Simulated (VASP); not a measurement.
## LaN: single point with HSE06

LaN:

```
CELL_PARAMETERS angstrom
0.00000 2.80238 2.80238
2.80238 0.00000 2.80238
2.80238 2.80238 0.00000
ATOMIC_POSITIONS crystal
La 0.00000 0.00000 0.00000
N 0.25000 0.25000 0.25000
```

The cell was built by a generator and needn't be a form met in nature.

```yaml
Program: VASP 6.6.1
Task: single point
Functional: HSE06
Potentials_or_basis: VASP PAW PBE potentials, release 64 (La, N)
Cutoff: 520 eV
k_mesh: 4 × 4 × 4
Occupations: gaussian, width 0.01 eV
Spin: no spin polarisation
Dipole_correction: no
Exchange_at_q_=_0: truncated
Grid_for_exact_exchange_PRECFOCK: Normal
Screening_parameter: 0.2079 1/A
Further_INCAR_settings: ALGO = Normal; EDIFF = 1e-06; NBANDS = 15
```

The pressure is -1.0 GPa. The band gap on the k mesh is 2.20 eV, indirect (least direct gap 3.20 eV).

Levels at points of the mesh, in eV from the valence-band top:
```tsv
k point	band 5	band 6	band 7	band 8	band 9	band 10	band 11	band 12
(0.00, 0.00, 0.00)	-12.97	-2.17	-2.17	-2.17	2.20	6.09	6.09	6.18
(0.50, 0.00, 0.00)	-11.60	-1.51	-1.51	-0.69	3.91	5.71	5.71	5.72
(0.50, 0.50, 0.00)	-11.14	-2.75	0.00	0.00	3.20	4.86	6.58	6.75
```

Wall time 9.8 min on 1 thread of Intel(R) Xeon(R) Platinum 8259CL CPU @ 2.50GHz (Skylake/Cascade Lake) (shared host), peak memory 0.28 GiB.

Caveat: the k mesh is coarse (spacing up to 0.49 Å⁻¹), so the values aren't converged, least of all with exact exchange; the PAW data sets were made with another functional, which shifts forces and pressure a little; spin-orbit coupling is left out, which moves the levels of the heavy elements. A k mesh can miss the band edges.
